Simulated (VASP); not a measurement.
# EuN (P4/nmm) in VASP: single point with r2SCAN

Aim: the single point of EuN with r2SCAN.

All numbers are computed with VASP 6.6.1; they aren't measurements. Logs are shortened: lines on timing, memory, paths and dates and some standing lists are left out, and cuts for length are marked.

### Step 1. The cell of the first run

It takes space group P4/nmm (No. 129, tetragonal). The conventional cell has a = 4.074 Å, b = 4.074 Å, c = 5.134 Å, α = 90.00°, β = 90.00°, γ = 90.00°. Within 3.1 Å of Eu (site symmetry 4mm) lie 4 N at 2.37 Å. N (site symmetry -4m2) has 4 Eu at 2.37 Å and 4 N at 2.88 Å within 3.1 Å.

### Step 2. Single point, r2SCAN, collinear spin, ferromagnetic start

Contents of POSCAR:

```
EuN
1.0
    4.0740513600      0.0000000000      0.0000000000
    0.0000000000      4.0740513600      0.0000000000
    0.0000000000      0.0000000000      5.1336438300
Eu N
2 2
Direct
    0.5000000000      0.0000000000      0.2368000000
    0.0000000000      0.5000000000      0.7632000000
    0.0000000000      0.0000000000      0.0000000000
    0.5000000000      0.5000000000      0.0000000000
```

Contents of INCAR.step1:

```
PREC = Accurate ; ENCUT = 520
ISMEAR = 0 ; SIGMA = 0.05
LREAL = False ; LASPH = True
NELM = 150 ; ISPIN = 2
MAGMOM = 6 6 0 0 ; LMAXMIX = 6
NBANDS = 34 ; GGA = PE
ALGO = Normal ; EDIFF = 1E-4
LWAVE = True ; LCHARG = False
```

Contents of INCAR.step2:

```
PREC = Accurate ; ENCUT = 520
EDIFF = 1E-6 ; ISMEAR = 0
SIGMA = 0.05 ; LREAL = False
LASPH = True ; NELM = 150
ALGO = Normal ; ISIF = 2
LWAVE = False ; LCHARG = True
ISPIN = 2 ; MAGMOM = 6 6 0 0
LORBIT = 11 ; LMAXMIX = 6
METAGGA = R2SCAN ; LMIXTAU = True
LELF = True ; LVHAR = True
NBANDS = 34 ; ISTART = 1
```

Contents of KPOINTS:

```
Automatic mesh
0
Gamma
  5 5 4
```

Potentials or basis: VASP PAW PBE potentials, release 64 (Eu, N).

Started as:

```bash
> cat potpaw_PBE.64/Eu/POTCAR potpaw_PBE.64/N/POTCAR > POTCAR
> cp INCAR.step1 INCAR
> mpirun -np 1 vasp_std > vasp.out
> cp INCAR.step2 INCAR
> mpirun -np 1 vasp_std > vasp.out
```

OUTCAR:

```text
PREC = Accurate
   ENCUT = 520
   EDIFF = 1E-6
   ISMEAR = 0
   LREAL = False
   LASPH = True
   NELM = 150
   ISIF = 2
   ISPIN = 2
   LORBIT = 11
   METAGGA = R2SCAN
   ISTART = 1

 ion  position               nearest neighbor table
   1  0.500  0.000  0.237-   3 2.37   4 2.37   4 2.37   3 2.37
   2  0.000  0.500  0.763-   3 2.37   4 2.37   3 2.37   4 2.37
   3  0.000  0.000  0.000-   1 2.37   2 2.37   2 2.37   1 2.37
   4  0.500  0.500  0.000-   1 2.37   2 2.37   1 2.37   2 2.37

  LATTYP: Found a simple tetragonal cell.
 ALAT       =     4.0740513600
 C/A-ratio  =     1.2600832381

  Lattice vectors:

 A1 = (   4.0740513600,   0.0000000000,   0.0000000000)
 A2 = (   0.0000000000,   4.0740513600,   0.0000000000)
 A3 = (   0.0000000000,   0.0000000000,   5.1336438300)

Analysis of symmetry for initial positions (statically):
=====================================================================
 Subroutine PRICEL returns:
 Original cell was already a primitive cell.

 Routine SETGRP: Setting up the symmetry group for a
 simple tetragonal supercell.

 Subroutine GETGRP returns: Found 16 space group operations
 (whereof  8 operations were pure point group operations)
 out of a pool of 16 trial point group operations.

The static configuration has the point symmetry D_2d.
 The point group associated with its full space group is D_4h.

Analysis of symmetry for dynamics (positions and initial velocities):
=====================================================================
 Subroutine PRICEL returns:
 Original cell was already a primitive cell.

 Routine SETGRP: Setting up the symmetry group for a
 simple tetragonal supercell.

 Subroutine GETGRP returns: Found 16 space group operations
 (whereof  8 operations were pure point group operations)
 out of a pool of 16 trial point group operations.

The dynamic configuration has the point symmetry D_2d.
 The point group associated with its full space group is D_4h.

Analysis of structural, dynamic, and magnetic symmetry:
=====================================================================
 Subroutine PRICEL returns:
 Original cell was already a primitive cell.

 Routine SETGRP: Setting up the symmetry group for a
 simple tetragonal supercell.

 Subroutine GETGRP returns: Found 16 space group operations
 (whereof  8 operations were pure point group operations)
 out of a pool of 16 trial point group operations.

The overall configuration has the point symmetry D_2d.
 The point group associated with its full space group is D_4h.

 Subroutine INISYM returns: Found 16 space group operations
 (whereof  8 operations are pure point group operations),
 and found     1 'primitive' translations

----------------------------------------------------------------------------------------

                                     Primitive cell

  volume of cell :      85.2077

  direct lattice vectors                    reciprocal lattice vectors
     4.074051360  0.000000000  0.000000000     0.245455914  0.000000000  0.000000000
     0.000000000  4.074051360  0.000000000     0.000000000  0.245455914  0.000000000
     0.000000000  0.000000000  5.133643830     0.000000000  0.000000000  0.194793412

  length of vectors
     4.074051360  4.074051360  5.133643830     0.245455914  0.245455914  0.194793412

  position of ions in fractional coordinates (direct lattice)
     0.500000000  0.000000000  0.236800000
     0.000000000  0.500000000  0.763200000
     0.000000000  0.000000000  0.000000000
     0.500000000  0.500000000  0.000000000

  ion indices of the primitive-cell ions
   primitive index   ion index
                 1           1
                 2           2
                 3           3
                 4           4

----------------------------------------------------------------------------------------

 KPOINTS: Automatic mesh

Automatic generation of k-mesh.
 Grid dimensions read from file:
 generate k-points for:    5    5    4

 Generating k-lattice:

  Cartesian coordinates                     Fractional coordinates (reciprocal lattice)
     0.049091183  0.000000000  0.000000000     0.200000000  0.000000000  0.000000000
     0.000000000  0.049091183  0.000000000     0.000000000  0.200000000  0.000000000
     0.000000000  0.000000000  0.048698353     0.000000000  0.000000000  0.250000000

  Length of vectors
     0.049091183  0.049091183  0.048698353

  Shift w.r.t. Gamma in fractional coordinates (k-lattice)
     0.000000000  0.000000000  0.000000000

 Subroutine IBZKPT returns following result:
 ===========================================

 Found     18 irreducible k-points:

 Following reciprocal coordinates:
            Coordinates               Weight
  0.000000  0.000000  0.000000      1.000000
  0.200000  0.000000  0.000000      4.000000
  0.400000  0.000000  0.000000      4.000000
  0.200000  0.200000  0.000000      4.000000
  0.400000  0.200000  0.000000      8.000000
  0.400000  0.400000  0.000000      4.000000
[... 10 lines left out ...]
  0.400000  0.200000  0.500000      8.000000
  0.400000  0.400000  0.500000      4.000000
   k-points           NKPTS =     18   k-points in BZ     NKDIM =     18   number of bands    NBANDS=     34
   number of dos      NEDOS =    301   number of ions     NIONS =      4
   total plane-waves  NPLWV =  36000
   dimension x,y,z NGX =    30 NGY =   30 NGZ =   40
   dimension x,y,z NGXF=    60 NGYF=   60 NGZF=   80
   ions per type =               2   2
   NGX,Y,Z   is equivalent  to a cutoff of  12.24, 12.24, 12.95 a.u.
   NGXF,Y,Z  is equivalent  to a cutoff of  24.48, 24.48, 25.91 a.u.
 SYSTEM =  unknown system
   PREC   = accura    normal or accurate (medium, high low for compatibility)
   ISTART =      1    job   : 0-new  1-cont  2-samecut
   ICHARG =      0    charge: 1-file 2-atom 10-const
   ISPIN  =      2    spin polarized calculation?
   LNONCOLLINEAR =      F non collinear calculations
   LSORBIT =      F    spin-orbit coupling
   LASPH  =      T    aspherical Exc in radial PAW
   ENCUT  =  520.0 eV  38.22 Ry    6.18 a.u.   7.58  7.58  9.55*2*pi/ulx,y,z
   NELM   =    150;   NELMIN=  2; NELMDL=  0     # of ELM steps
   EDIFF  = 0.1E-05   stopping-criterion for ELM
   LREAL  =      F    real-space projection
   EDIFFG = 0.1E-04   stopping-criterion for IOM
   NSW    =      0    number of steps for IOM
   IBRION =     -1    ionic relax: 0-MD 1-quasi-New 2-CG
   NFREE  =      0    steps in history (QN), initial steepest desc. (CG)
   ISIF   =      2    stress and relaxation
   ISYM   =      2    0-nonsym 1-usesym 2-fastsym
   POTIM  = 0.5000    time-step for ionic-motion
   TEBEG  =    0.0;   TEEND  =   0.0 temperature during run
   PSTRESS=    0.0 pullay stress
   NELECT =      44.0000    total number of electrons
   NUPDOWN=      -1.0000    fix difference up-down
   EMIN   =  10.00;   EMAX   =-10.00  energy-range for DOS
   EFERMI =   0.00;   METHOD = LEGACY
   ISMEAR =     0;   SIGMA  =   0.05  broadening in eV -4-tet -1-fermi 0-gaus
   EFERMI_NEDOS =   21; number of points for ismear=-14 and -15
   IALGO  =     38    algorithm
   IMIX   =      4    mixing-type and parameters
     AMIX     =   0.40;   BMIX     =  1.00
     AMIX_MAG =   1.60;   BMIX_MAG =  1.00
  volume/ion in A,a.u.               =      21.30       143.75
  Fermi-wavevector in a.u.,A,eV,Ry     =   1.313407  2.481980 23.470583  1.725039
  Thomas-Fermi vector in A             =   2.443732
   LORBIT       =     11    0 simple, 1 ext, 2 COOP (PROOUT), +10 PAW based schemes
   METAGGA = R2SCAN    functional components
   LHFCALC =     F    Hartree Fock is set to
   AEXX    =    0.0000 exact exchange contribution
   IVDW    =     0    specifies the selected vdW correction
   LEPSILON=     F    determine dielectric tensor
   LRPA    =     F    only Hartree local field effects (RPA)
 spin polarized calculation
 Gauss-broadening in eV      SIGMA  =   0.05
  energy-cutoff  :      520.00
  volume of cell :       85.21
 maximum number of plane-waves:      2323
 NGX is ok and might be reduce to    30
   NGX = 15   NGY = 15   NGZ = 19

 number of electron      44.0000021 magnetization      12.0000025

 Free energy of the ion-electron system (eV)
  ---------------------------------------------------
  ext. energy  EPLUGINS =         0.00000000
  ---------------------------------------------------
  free energy    TOTEN  =       -99.89056681 eV

  energy without entropy =      -99.88653626  energy(sigma->0) =      -99.88855154

 E-fermi :   2.1939     XC(G=0): -10.1881

 val. band max:        2.1873167635   @ k =   0.2000   0.2000   0.5000
 cond. band min:       2.2174402844   @ k =   0.4000   0.0000   0.2500
 fundamental gap:      0.0301235210
 Fermi energy:         2.1939062712

 spin component 1

 k-point     1 :       0.0000    0.0000    0.0000
  band No.  band energies     occupation
      1     -40.0498      1.00000
      2     -39.9875      1.00000
      3     -18.5896      1.00000
      4     -18.1367      1.00000
      5     -18.1367      1.00000
      6     -17.9226      1.00000
[... 655 lines left out ...]
     33       4.6575      0.00000
     34       5.2433      0.00000
 Fermi energy:         2.1939062712

 spin component 2

 k-point     1 :       0.0000    0.0000    0.0000
  band No.  band energies     occupation
      1     -36.5852      1.00000
      2     -36.4943      1.00000
      3     -16.6128      1.00000
      4     -15.8055      1.00000
      5     -15.8055      1.00000
      6     -15.4583      1.00000
[... 655 lines left out ...]
     33       8.3315      0.00000
     34       8.4066      0.00000

------------------------ aborting loop because EDIFF is reached ----------------------------------------

  FORCE on cell =-STRESS in cart. coord.  units (eV):
  Direction    XX          YY          ZZ          XY          YZ          ZX
  --------------------------------------------------------------------------------------
  -------------------------------------------------------------------------------------
  Total       -0.6837888     -0.6837888     -7.0783946      0.0000000     -0.0000000      0.0000000
  in kB      -12.8574202    -12.8574202   -133.0964947      0.0000000     -0.0000000      0.0000000
  external PRESSURE =     -52.9371117 kB  Pullay stress =       0.0000000 kB

 VOLUME and BASIS-vectors are now :
 -----------------------------------------------------------------------------
  energy-cutoff  :      520.00
  volume of cell :       85.21
      direct lattice vectors                 reciprocal lattice vectors
     4.074051360  0.000000000  0.000000000     0.245455914  0.000000000  0.000000000
     0.000000000  4.074051360  0.000000000     0.000000000  0.245455914  0.000000000
     0.000000000  0.000000000  5.133643830     0.000000000  0.000000000  0.194793412

 POSITION                                       TOTAL-FORCE (eV/Angst)
 -----------------------------------------------------------------------------------
      2.03703      0.00000      1.21565         0.000000      0.000000     -2.375549
      0.00000      2.03703      3.91800         0.000000      0.000000      2.375549
      0.00000      0.00000      0.00000         0.000000      0.000000      0.000000
      2.03703      2.03703      0.00000         0.000000     -0.000000      0.000000
 -----------------------------------------------------------------------------------
    total drift:                                0.000000      0.000000      0.000000

  FREE ENERGIE OF THE ION-ELECTRON SYSTEM (eV)
  ---------------------------------------------------
  free  energy   TOTEN  =       -99.8905668136 eV

  energy  without entropy=      -99.8865362599  energy(sigma->0) =      -99.88855154

 total charge

# of ion       s       p       d       f       tot
--------------------------------------------------
    1        2.062   5.743   0.552   6.432  14.789
    2        2.062   5.743   0.552   6.432  14.789
    3        1.291   2.322   0.000   0.000   3.613
    4        1.291   2.322   0.000   0.000   3.613
--------------------------------------------------
tot          6.706  16.130   1.104  12.863  36.803

 magnetization (x)

# of ion       s       p       d       f       tot
--------------------------------------------------
    1       -0.015  -0.175   0.105   6.331   6.247
    2       -0.015  -0.175   0.105   6.331   6.247
    3       -0.027  -0.568   0.000   0.000  -0.594
    4       -0.027  -0.568   0.000   0.000  -0.594
--------------------------------------------------
tot         -0.082  -1.485   0.211  12.662  11.305
```

It took 14 min on 1 thread of Intel Xeon Platinum 8259CL at 2.50GHz (Skylake/Cascade Lake), shared host; peak memory 0.28 GiB.

What came out:

```yaml
Free_energy: -99.8906 eV
Pressure: -5.3 GPa
Largest_force: 2.376 eV/Å
Band_gap_on_the_k_mesh: zero (filled and empty bands overlap)
Net_moment: 12.00 μB per cell
Site_moments: Eu +6.25; N -0.59 μB
Valence_electrons_inside_the_program's_atomic_spheres: Eu 14.79; N 3.61
```

Forces on the atoms (eV/Å):
```
Eu   0.000  0.000 -2.376
Eu   0.000  0.000  2.376
N    0.000  0.000  0.000
N    0.000  0.000  0.000
```

Levels at points of the mesh, in eV from the Fermi level:
Spin up:
```tsv
k point	band 25	band 26	band 27	band 28	band 29	band 30	band 31	band 32
(0.00, 0.00, 0.00)	-0.46	-0.46	-0.44	-0.21	-0.02	1.12	1.12	3.76
(0.00, 0.00, 0.50)	-0.49	-0.49	-0.43	-0.20	0.79	0.79	1.35	2.97
```
Spin down:
```csv
k point,band 14,band 15,band 16,band 17,band 18,band 19
"(0.00, 0.00, 0.00)",-2.56,-0.72,-0.72,0.42,3.65,4.28
"(0.00, 0.00, 0.50)",-2.80,-0.90,-0.90,1.92,3.22,4.64
```

Caveat: the cell stands under tension; the PAW data sets were made with another functional, which shifts forces and pressure a little; spin-orbit coupling is left out, which moves the levels of the heavy elements; semilocal functionals describe open f shells poorly, which spoils levels, moments and volumes. With open d or f shells a metallic result of r2SCAN can be an artefact of self-interaction; +U or a hybrid may open a gap.
